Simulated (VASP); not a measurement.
GeO2 (rutile): the cohesive energy from VASP (plane waves, PAW) at several levels of theory. Atoms are spin-polarised in a large box without symmetry, with the spin fixed by Hund's rule, and may not be in the lowest state of each functional; no zero-point energy is added.

```csv
level,cohesive energy (eV/atom)
LDA,6.16
PBE,4.89
PBEsol,5.37
```

The cell of the LDA run:

GeO2 has the tetragonal space group P4₂/mnm (No. 136), the rutile structure, Pearson symbol tP6. Conventional cell: a = 4.3876 Å, b = 4.3876 Å, c = 2.8745 Å, α = 90.00°, β = 90.00°, γ = 90.00°. Ge on 2a is coordinated by 6 O at 1.876–1.897 Å (octahedral). O on 4f is surrounded by 3 Ge at 1.876–1.897 Å (trigonal planar). (Neighbours: up to the widest gap in distance over summed covalent radii, below 1.35, at either atom.)

Only levels that ran to the end are used. Left out are those held back, those with too coarse a band path, GW runs whose mesh misses a band edge, hybrids' fits of cells that aren't cubic and levels without matching references; a question may draw on a part of the rest.
